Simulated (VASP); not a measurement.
Computed with PBE GGA, VASP's PBE PAW potentials (set 64) (plane waves; VASP).

The input files of a VASP run:

KPOINTS:
```
K-points
0
Gamma
 1 1 1
```

**POSCAR**
```
Tl27Br27
1.0
 12.1499839509   0.0000000000   0.0000000000
  0.0000000000  12.1499839509   0.0000000000
  0.0000000000   0.0000000000  12.1499839509
Tl Br
27 27
Cart
  0.0000000000   0.0000000000   0.0000000000
  0.0000000000   0.0000000000   4.0499906003
  0.0000000000   0.0000000000   8.0999933506
  0.0000000000   4.0499906003   0.0000000000
  0.0000000000   4.0499906003   4.0499906003
  0.0000000000   4.0499906003   8.0999933506
  0.0000000000   8.0999933506   0.0000000000
  0.0000000000   8.0999933506   4.0499906003
  0.0000000000   8.0999933506   8.0999933506
  4.0499906003   0.0000000000   0.0000000000
  4.0499906003   0.0000000000   4.0499906003
  4.0499906003   0.0000000000   8.0999933506
  4.0499906003   4.0499906003   0.0000000000
  4.0499906003   4.0499906003   4.0499906003
  4.0499906003   4.0499906003   8.0999933506
  4.0499906003   8.0999933506   0.0000000000
  4.0499906003   8.0999933506   4.0499906003
  4.0499906003   8.0999933506   8.0999933506
  8.0999933506   0.0000000000   0.0000000000
  8.0999933506   0.0000000000   4.0499906003
  8.0999933506   0.0000000000   8.0999933506
  8.0999933506   4.0499906003   0.0000000000
  8.0999933506   4.0499906003   4.0499906003
  8.0999933506   4.0499906003   8.0999933506
  8.0999933506   8.0999933506   0.0000000000
  8.0999933506   8.0999933506   4.0499906003
  8.0999933506   8.0999933506   8.0999933506
  2.0250013751   2.0250013751   2.0250013751
  2.0250013751   2.0250013751   6.0749919754
  2.0250013751   2.0250013751  10.1249825758
  2.0250013751   6.0749919754   2.0250013751
  2.0250013751   6.0749919754   6.0749919754
  2.0250013751   6.0749919754  10.1249825758
  2.0250013751  10.1249825758   2.0250013751
  2.0250013751  10.1249825758   6.0749919754
  2.0250013751  10.1249825758  10.1249825758
  6.0749919754   2.0250013751   2.0250013751
  6.0749919754   2.0250013751   6.0749919754
  6.0749919754   2.0250013751  10.1249825758
  6.0749919754   6.0749919754   2.0250013751
  6.0749919754   6.0749919754   6.0749919754
  6.0749919754   6.0749919754  10.1249825758
  6.0749919754  10.1249825758   2.0250013751
  6.0749919754  10.1249825758   6.0749919754
  6.0749919754  10.1249825758  10.1249825758
 10.1249825758   2.0250013751   2.0250013751
 10.1249825758   2.0250013751   6.0749919754
 10.1249825758   2.0250013751  10.1249825758
 10.1249825758   6.0749919754   2.0250013751
 10.1249825758   6.0749919754   6.0749919754
 10.1249825758   6.0749919754  10.1249825758
 10.1249825758  10.1249825758   2.0250013751
 10.1249825758  10.1249825758   6.0749919754
 10.1249825758  10.1249825758  10.1249825758
```

**INCAR**
```
ALGO=Fast
EDIFF=1E-5
EDIFFG=-0.03
ENCUT=400
GGA=PE
IBRION=2
ISIF=2
ISMEAR=0
LASPH=T
LCHARG=F
LMAXMIX=4
LREAL=Auto
LWAVE=T
NELM=100
NELMIN=4
NSW=20
PREC=Normal
SIGMA=0.05
SYMPREC=1E-4
SYSTEM=Tl27Br27
```

POTCAR, in this order: Tl_d Br (PBE.64 set). Program: vasp_gam.

The supercell is sampled at Γ alone, which is coarse: total energies, pressure and levels can be off, energies of defects by several tenths of an eV.

**Question.** Predict the energy per atom (σ→0).

**Answer.** 
```json
{
  "energy per atom (σ→0)": "-2.768 eV/atom"
}
```

### OSZICAR
```
...
RMM:   8    -0.149628088150E+03   -0.14328E+00   -0.15739E+00   648   0.168E+00    0.228E+00
RMM:   9    -0.149446510692E+03    0.18158E+00   -0.40418E-01   648   0.720E-01    0.592E-01
RMM:  10    -0.149454715423E+03   -0.82047E-02   -0.76315E-02   665   0.246E-01    0.197E-01
RMM:  11    -0.149457316425E+03   -0.26010E-02   -0.15241E-02   658   0.122E-01    0.136E-01
RMM:  12    -0.149457301988E+03    0.14437E-04   -0.12965E-03   648   0.453E-02    0.583E-02
RMM:  13    -0.149457301646E+03    0.34215E-06   -0.27767E-04   648   0.275E-02    0.114E-02
RMM:  14    -0.149457310862E+03   -0.92157E-05   -0.81728E-05   490   0.103E-02
   1 F= -.14945731E+03 E0= -.14945731E+03  d E =-.149457E+03
```

The cell is a supercell, built from a database entry that may be metastable or hypothetical.
